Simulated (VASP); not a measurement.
VASP runs on Zn (hcp) share one base input (PBE GGA, plane waves, VASP's PBE PAW potentials (set 64)) and change the settings named in each case.

File POSCAR:
```
Zn
1.0
  1.3566000000  -2.3497010000   0.0000000000
  1.3566000000   2.3497010000   0.0000000000
  0.0000000000   0.0000000000   5.0490000000
Zn
2
Direct
  0.3333330000   0.6666670000   0.2500000000
  0.6666670000   0.3333330000   0.7500000000
```

INCAR:
```
LWAVE=.FALSE.
NELM=100   # most electronic steps
ENCUT=400   # plane-wave cut-off (eV)
LMAXMIX=4   # l cut-off of mixed one-centre charges
ISMEAR=1   # Methfessel-Paxton
EDIFF=1E-6
LCHARG=.FALSE.
PREC=Accurate
LASPH=.TRUE.   # aspherical one-centre terms
SIGMA=0.1   # width (eV)
SYSTEM=Zn
ALGO=Normal   # blocked Davidson
LREAL=.FALSE.   # projection in real space or not
ISIF=2
GGA=PE
```

**KPOINTS**
```
Automatic mesh
0
Gamma
14 14 7
0 0 0
```

POTCAR, in this order: Zn (PBE.64 set). Program: vasp_std.

```
change                      E(σ→0) (eV/atom)  pressure (GPa)  −TS (eV)
--------------------------  ----------------  --------------  --------
base run                             -1.0914           -4.08   -0.0008
ISMEAR = 0, SIGMA = 0.3              -1.0919           -3.96   -0.0266
ISMEAR = 2, SIGMA = 0.02             -1.0913           -4.08   -0.0001
ISMEAR = -1, SIGMA = 0.2             -1.0924           -3.77   -0.0741
SIGMA = 0.02                         -1.0913           -4.07   -0.0001
SIGMA = 0.3                          -1.0918           -4.08   -0.0006
ISMEAR = -5, SIGMA removed        (withheld)           -4.08    0.0000
ISMEAR = -4, SIGMA removed        (withheld)      (withheld)    0.0000
```

Task: Some entries are withheld; supply them.

Result: 
- ISMEAR = -4, SIGMA removed, E(σ→0) (eV/atom): -1.0542
- ISMEAR = -4, SIGMA removed, pressure (GPa): -3.80
- ISMEAR = -5, SIGMA removed, E(σ→0) (eV/atom): -1.0957

Left out are runs that ran out of time, are held back, or changed the cell or the kind of run, fixed moments of cells without a moment, rows past the twelfth, gaps on odd meshes, pressures of charged cells and columns that move by less than the noise.

The compound is Zn in the hcp structure. The cell was not relaxed at this level. ISMEAR = -4 is the tetrahedron method without Blöchl's corrections; its higher energy here is mostly an error of the finite k-mesh, which shrinks on denser meshes. ISMEAR = -5 adds the corrections.
